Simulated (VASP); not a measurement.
# Be8C in VASP: single point with PBE

Aim: the single point of Be8C with PBE.

Everything below comes from runs of VASP 6.6.1. Logs are shortened: lines on timing, memory, paths and dates and some standing lists are left out, and cuts for length are marked.

### Step 1. The cell of the first run

The cell holds a slab with vacuum, 18 atoms: a = 4.580 Å, b = 4.580 Å, c = 24.529 Å, α = 90.00°, β = 90.00°, γ = 60.00°.

### Step 2. Single point, PBE

Contents of INCAR:

```
PREC = Accurate
ENCUT = 520
EDIFF = 1E-6
ISMEAR = -1
SIGMA = 0.1
LREAL = Auto
LASPH = T
NELM = 60
ALGO = Normal
ISIF = 2
LWAVE = F
LCHARG = F
LDIPOL = T
IDIPOL = 3
DIPOL = 0.5 0.5 0.495
GGA = PE
NBANDS = 35
```

Contents of KPOINTS:

```
Automatic mesh
0
Gamma
  8 8 1
```

Contents of POSCAR:

```
Be8C
1.0
    4.5800000000      0.0000000000      0.0000000000
    2.2900000000      3.9663963494      0.0000000000
    0.0000000000      0.0000000000     24.5287514381
Be C
16 2
Direct
    0.3333333334      0.3333333333      0.3669163521
    0.0000000000      0.0000000000      0.4400637769
    0.3340446422      0.3319107156      0.5118309202
    0.0098026298     -0.0196052597      0.5920135983
    0.3333333334      0.8333333333      0.3669163521
    0.0000000000      0.5000000000      0.4400637769
    0.3329562803      0.8340874393      0.5160322448
    0.0007938347      0.4984123307      0.5880592839
    0.8333333333      0.3333333333      0.3669163521
    0.5000000000      0.0000000000      0.4400637769
    0.8340446422      0.3319107156      0.5118309202
    0.5098026298     -0.0196052597      0.5920135983
    0.8333333333      0.8333333333      0.3669163521
    0.5000000000      0.5000000000      0.4400637769
    0.8329562803      0.8340874393      0.5160322448
    0.5007938347      0.4984123307      0.5880592839
    0.3415128256      0.3169743489      0.6356525913
    0.8415128256      0.3169743489      0.6356525913
```

Potentials or basis: VASP PAW PBE potentials, release 64 (Be, C).

Run with:

```sh
cat potpaw_PBE.64/Be/POTCAR potpaw_PBE.64/C/POTCAR > POTCAR
mpirun -np 1 vasp_std > vasp.out
```

OUTCAR:

```text
PREC = Accurate
   ENCUT = 520
   EDIFF = 1E-6
   ISMEAR = -1
   LREAL = Auto
   LASPH = T
   NELM = 60
   ISIF = 2
   GGA = PE

 ion  position               nearest neighbor table
   1  0.333  0.333  0.367-  14 2.23  10 2.23   6 2.23   9 2.29  13 2.29   5 2.29   5 2.29  13 2.29
                             9 2.29
   2  0.000  0.000  0.440-  11 2.20   9 2.23   5 2.23  13 2.23   7 2.28  15 2.28  10 2.29  10 2.29
                             6 2.29  14 2.29   6 2.29  14 2.29
   3  0.334  0.332  0.512-  10 2.20   6 2.20  14 2.20  15 2.28   7 2.28   8 2.29  16 2.29  11 2.29
                            11 2.29   7 2.30  15 2.30
   4  0.010  0.980  0.592-  18 1.71   8 2.23  16 2.23  15 2.26   7 2.26  12 2.29  12 2.29  16 2.35
                             8 2.35
   5  0.333  0.833  0.367-  10 2.23  14 2.23   2 2.23  13 2.29   9 2.29   1 2.29   1 2.29   9 2.29
                            13 2.29
   6  0.000  0.500  0.440-   3 2.20  11 2.20  13 2.23   1 2.23   9 2.23  15 2.29  14 2.29  14 2.29
                             2 2.29  10 2.29  10 2.29   2 2.29
   7  0.333  0.834  0.516-  16 2.21  12 2.26   4 2.26   2 2.28  10 2.28  11 2.28   3 2.28  14 2.29
                            15 2.29  15 2.29   3 2.30  11 2.30
   8  0.001  0.498  0.588-  17 1.79  18 1.79  15 2.21   4 2.23  12 2.23   3 2.29  11 2.29  16 2.29
                            16 2.29  12 2.35   4 2.35
   9  0.833  0.333  0.367-  14 2.23   2 2.23   6 2.23   1 2.29   5 2.29  13 2.29  13 2.29   5 2.29
                             1 2.29
  10  0.500  0.000  0.440-   3 2.20  13 2.23   5 2.23   1 2.23  15 2.28   7 2.28   2 2.29   2 2.29
                             6 2.29  14 2.29  14 2.29   6 2.29
  11  0.834  0.332  0.512-   2 2.20   6 2.20  14 2.20   7 2.28  15 2.28  16 2.29   8 2.29   3 2.29
                             3 2.29  15 2.30   7 2.30
  12  0.510  0.980  0.592-  17 1.71  16 2.23   8 2.23   7 2.26  15 2.26   4 2.29   4 2.29   8 2.35
                            16 2.35
  13  0.833  0.833  0.367-  10 2.23   6 2.23   2 2.23   5 2.29   1 2.29   9 2.29   9 2.29   1 2.29
                             5 2.29
  14  0.500  0.500  0.440-   3 2.20  11 2.20   9 2.23   1 2.23   5 2.23   7 2.29   6 2.29   6 2.29
                             2 2.29  10 2.29   2 2.29  10 2.29
  15  0.833  0.834  0.516-   8 2.21   4 2.26  12 2.26  10 2.28   2 2.28   3 2.28  11 2.28   6 2.29
                             7 2.29   7 2.29  11 2.30   3 2.30
  16  0.501  0.498  0.588-  17 1.79  18 1.79   7 2.21  12 2.23   4 2.23  11 2.29   3 2.29   8 2.29
                             8 2.29   4 2.35  12 2.35
  17  0.342  0.317  0.636-  12 1.71   8 1.79  16 1.79
  18  0.842  0.317  0.636-   4 1.71   8 1.79  16 1.79

  LATTYP: Found a hexagonal cell.
 ALAT       =     4.5800000001
 C/A-ratio  =     5.3556225847

  Lattice vectors:

 A1 = (  -2.2900000000,  -3.9663963494,   0.0000000000)
 A2 = (   4.5800000000,   0.0000000000,   0.0000000000)
 A3 = (   0.0000000000,   0.0000000000,  24.5287514381)

Analysis of symmetry for initial positions (statically):
=====================================================================
 Subroutine PRICEL returns following result:

  LATTYP: Found a simple orthorhombic cell.
 ALAT       =     2.2900000000
 B/A-ratio  =     1.7320508076
 C/A-ratio  =    10.7112451695

  Lattice vectors:

 A1 = (   2.2900000000,   0.0000000000,   0.0000000000)
 A2 = (   0.0000000000,   3.9663963494,   0.0000000000)
 A3 = (   0.0000000000,   0.0000000000,  24.5287514381)

   2 primitive cells build up your supercell.

 Routine SETGRP: Setting up the symmetry group for a
 hexagonal supercell.

 Subroutine GETGRP returns: Found  2 space group operations
 (whereof  2 operations were pure point group operations)
 out of a pool of 24 trial point group operations.

The static configuration has the point symmetry C_1h.

Analysis of symmetry for dynamics (positions and initial velocities):
=====================================================================
 Subroutine PRICEL returns following result:

  LATTYP: Found a simple orthorhombic cell.
 ALAT       =     2.2900000000
 B/A-ratio  =     1.7320508076
 C/A-ratio  =    10.7112451695

  Lattice vectors:

 A1 = (   2.2900000000,   0.0000000000,   0.0000000000)
 A2 = (   0.0000000000,   3.9663963494,   0.0000000000)
 A3 = (   0.0000000000,   0.0000000000,  24.5287514381)

   2 primitive cells build up your supercell.

 Routine SETGRP: Setting up the symmetry group for a
 hexagonal supercell.

 Subroutine GETGRP returns: Found  2 space group operations
 (whereof  2 operations were pure point group operations)
[... 58 lines left out ...]
     0.000000000  0.000000000  0.040768484     0.000000000  0.000000000  1.000000000

  Length of vectors
     0.031514753  0.031514753  0.040768484

  Shift w.r.t. Gamma in fractional coordinates (k-lattice)
     0.000000000  0.000000000  0.000000000

 Subroutine IBZKPT returns following result:
 ===========================================

 Found     21 irreducible k-points:

 Following reciprocal coordinates:
            Coordinates               Weight
  0.000000  0.000000  0.000000      1.000000
  0.125000  0.000000  0.000000      4.000000
  0.000000  0.125000  0.000000      2.000000
  0.250000  0.000000  0.000000      4.000000
  0.000000  0.250000  0.000000      2.000000
  0.375000  0.000000  0.000000      4.000000
[... 13 lines left out ...]
 -0.375000  0.250000  0.000000      4.000000
 -0.250000  0.375000  0.000000      2.000000
   k-points           NKPTS =     21   k-points in BZ     NKDIM =     21   number of bands    NBANDS=     35
   number of dos      NEDOS =    301   number of ions     NIONS =     18
   total plane-waves  NPLWV = 248832
   dimension x,y,z NGX =    36 NGY =   36 NGZ =  192
   dimension x,y,z NGXF=    72 NGYF=   72 NGZF=  384
   ions per type =              16   2
   NGX,Y,Z   is equivalent  to a cutoff of  13.07, 13.07, 13.01 a.u.
   NGXF,Y,Z  is equivalent  to a cutoff of  26.13, 26.13, 26.03 a.u.
 SYSTEM =  unknown system
   PREC   = accura    normal or accurate (medium, high low for compatibility)
   ISTART =      0    job   : 0-new  1-cont  2-samecut
   ICHARG =      2    charge: 1-file 2-atom 10-const
   ISPIN  =      1    spin polarized calculation?
   LNONCOLLINEAR =      F non collinear calculations
   LSORBIT =      F    spin-orbit coupling
   LASPH  =      T    aspherical Exc in radial PAW
   ENCUT  =  520.0 eV  38.22 Ry    6.18 a.u.   8.52  8.52 45.61*2*pi/ulx,y,z
   NELM   =     60;   NELMIN=  2; NELMDL= -5     # of ELM steps
   EDIFF  = 0.1E-05   stopping-criterion for ELM
   LREAL  =      T    real-space projection
   EDIFFG = 0.1E-04   stopping-criterion for IOM
   NSW    =      0    number of steps for IOM
   IBRION =     -1    ionic relax: 0-MD 1-quasi-New 2-CG
   NFREE  =      0    steps in history (QN), initial steepest desc. (CG)
   ISIF   =      2    stress and relaxation
   ISYM   =      2    0-nonsym 1-usesym 2-fastsym
   POTIM  = 0.5000    time-step for ionic-motion
   TEBEG  =    0.0;   TEEND  =   0.0 temperature during run
   PSTRESS=    0.0 pullay stress
   NELECT =      40.0000    total number of electrons
   NUPDOWN=      -1.0000    fix difference up-down
   EMIN   =  10.00;   EMAX   =-10.00  energy-range for DOS
   EFERMI =   0.00;   METHOD = LEGACY
   ISMEAR =    -1;   SIGMA  =   0.10  broadening in eV -4-tet -1-fermi 0-gaus
   EFERMI_NEDOS =   21; number of points for ismear=-14 and -15
   IALGO  =     38    algorithm
   IMIX   =      4    mixing-type and parameters
     AMIX     =   0.40;   BMIX     =  1.00
     AMIX_MAG =   1.60;   BMIX_MAG =  1.00
  volume/ion in A,a.u.               =      24.76       167.06
  Fermi-wavevector in a.u.,A,eV,Ry     =   0.733020  1.385207  7.310659  0.537318
  Thomas-Fermi vector in A             =   1.825626
   LORBIT       =      0    0 simple, 1 ext, 2 COOP (PROOUT), +10 PAW based schemes
   GGA     = PE    functional components
   LHFCALC =     F    Hartree Fock is set to
   AEXX    =    0.0000 exact exchange contribution
   IVDW    =     0    specifies the selected vdW correction
   LEPSILON=     F    determine dielectric tensor
   LRPA    =     F    only Hartree local field effects (RPA)
 non-spin polarized calculation
  energy-cutoff  :      520.00
  volume of cell :      445.59
 maximum number of plane-waves:     12059
 NGX is ok and might be reduce to    36
   NGX = 17   NGY = 17   NGZ = 91

 dipolmoment           0.000000      0.000000     -0.014608 electrons x Angstroem

 number of electron      40.0000000 magnetization

 dipolmoment           0.000000      0.000000      0.168408 electrons x Angstroem

 Free energy of the ion-electron system (eV)
  ---------------------------------------------------
  ext. energy  EPLUGINS =         0.00000000
  ---------------------------------------------------
  free energy    TOTEN  =       -68.52805664 eV

  energy without entropy =      -68.34334531  energy(sigma->0) =      -68.43570097

 E-fermi :  -2.0410     XC(G=0):  -4.2492

 val. band max:       -2.0502757159   @ k =  -0.2500   0.3750   0.0000
 cond. band min:      -2.0085493792   @ k =   0.3750   0.1250   0.0000
 fundamental gap:      0.0417263367
 Fermi energy:        -2.0409958440

 k-point     1 :       0.0000    0.0000    0.0000
  band No.  band energies     occupation
      1     -14.4235      2.00000
      2     -12.0719      2.00000
      3     -10.4294      2.00000
      4     -10.4016      2.00000
      5      -8.2278      2.00000
      6      -7.0158      2.00000
[... 724 lines left out ...]
     31       3.7115      0.00000
     32       3.9551      0.00000
 [bands above 32 left out]

------------------------ aborting loop because EDIFF is reached ----------------------------------------

 vacuum level on the upper side and lower side of the slab       (xc-potential included)         0.696        -0.926

  FORCE on cell =-STRESS in cart. coord.  units (eV):
  Direction    XX          YY          ZZ          XY          YZ          ZX
  --------------------------------------------------------------------------------------
  -------------------------------------------------------------------------------------
  Total      -10.1419538     -4.5071531      0.9144461      0.0000000     -0.0633385      0.0000000
  in kB      -36.4665923    -16.2060011      3.2879988      0.0000000     -0.2277409      0.0000000
  external PRESSURE =     -16.4615316 kB  Pullay stress =       0.0000000 kB

 VOLUME and BASIS-vectors are now :
 -----------------------------------------------------------------------------
  energy-cutoff  :      520.00
  volume of cell :      445.59
      direct lattice vectors                 reciprocal lattice vectors
     4.580000000  0.000000000  0.000000000     0.218340611 -0.126059011  0.000000000
     2.290000000  3.966396349  0.000000000     0.000000000  0.252118021  0.000000000
     0.000000000  0.000000000 24.528751438     0.000000000  0.000000000  0.040768484

 POSITION                                       TOTAL-FORCE (eV/Angst)
 -----------------------------------------------------------------------------------
      2.29000      1.32213      9.00000         0.000000      0.011941     -0.185233
      0.00000      0.00000     10.79422         0.000000     -0.099409      0.233470
      2.29000      1.31649     12.55457         0.000000      0.012006      0.009890
      2.29000      3.88863     14.52135         0.000000     -0.021094     -0.001556
      3.43500      3.30533      9.00000        -0.000000     -0.004828     -0.043205
      1.14500      1.98320     10.79422         0.000000      0.097162     -0.010907
[... 10 lines left out ...]
      2.29000      1.25725     15.59176        -0.000000     -0.009978      0.026744
      4.58000      1.25725     15.59176        -0.000000     -0.009978      0.026744
 -----------------------------------------------------------------------------------
    total drift:                               -0.000000     -0.017488     -0.014921

  FREE ENERGIE OF THE ION-ELECTRON SYSTEM (eV)
  ---------------------------------------------------
  free  energy   TOTEN  =       -68.5280566370 eV

  energy  without entropy=      -68.3433453077  energy(sigma->0) =      -68.43570097

 vacuum level on the upper side and lower side of the slab         4.825         3.182
```

It took 12 min on 1 thread of Intel Xeon Platinum 8259CL at 2.50GHz (Skylake/Cascade Lake), shared host; peak memory 0.62 GiB.

Results:

| Property | Result |
| --- | --- |
| Free energy | -68.5281 eV |
| Largest force | 0.254 eV/Å |
| Band gap on the k mesh | zero (bands 20 and 21 overlap by 0.99 eV) |

Forces on the atoms (eV/Å):
```
Be   0.000  0.012 -0.185
Be   0.000 -0.099  0.233
Be   0.000  0.012  0.010
Be   0.000 -0.021 -0.002
Be   0.000 -0.005 -0.043
Be   0.000  0.097 -0.011
Be   0.000 -0.003 -0.005
Be   0.000  0.017 -0.024
Be   0.000  0.012 -0.185
Be   0.000 -0.099  0.233
Be   0.000  0.012  0.010
Be   0.000 -0.021 -0.002
Be   0.000 -0.005 -0.043
Be   0.000  0.097 -0.011
Be   0.000 -0.003 -0.005
Be   0.000  0.017 -0.024
C    0.000 -0.010  0.027
C    0.000 -0.010  0.027
```
